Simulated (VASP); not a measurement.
Level of theory: PBEsol GGA, VASP's PBE PAW potentials (set 64) (plane waves; VASP 6.6.1).

VASP input:

### POSCAR
```
ZrRh
3.2492970
  0.9999999785   0.0000000000   0.0000000000
  0.0000000000   0.9999999785   0.0000000000
  0.0000000000   0.0000000000   0.9999999785
Zr Rh
1 1
Direct
  0.5000000000   0.5000000000   0.5000000000
  0.0000000000   0.0000000000   0.0000000000
```

File KPOINTS:
```
Automatic mesh
0
Gamma
13 13 13
0 0 0
```

**INCAR**
```
SYSTEM = ZrRh
PREC = Accurate
ENCUT = 400
EDIFF = 1E-7
NELM = 100
ALGO = Normal
LREAL = .FALSE.
LASPH = .TRUE.
ISMEAR = -5
GGA = PS
LMAXMIX = 4
LWAVE = .FALSE.
LCHARG = .TRUE.
LORBIT = 11
NEDOS = 601
ISIF = 2
```

POTCAR, in this order: Zr_sv Rh_pv (PBE.64 set). Program: vasp_std.

Question: What will the output report for the number of irreducible k-points (NKPTS), number of bands (NBANDS), largest plane-wave count, number of space-group operations, FFT grid (NGX, NGY, NGZ)?

Answer: 
```yaml
number of irreducible k-points (NKPTS): 84
number of bands (NBANDS): 17
largest_plane_wave_count: 638
number_of_space_group_operations: 48
FFT grid (NGX, NGY, NGZ): 24 × 24 × 24
```

The structure comes from a computed database's ZrRh entry (Pm-3m); how it stands against other phases isn't given here. It was relaxed first. The electron count is odd and the run is not spin-polarised, which forces a metal.
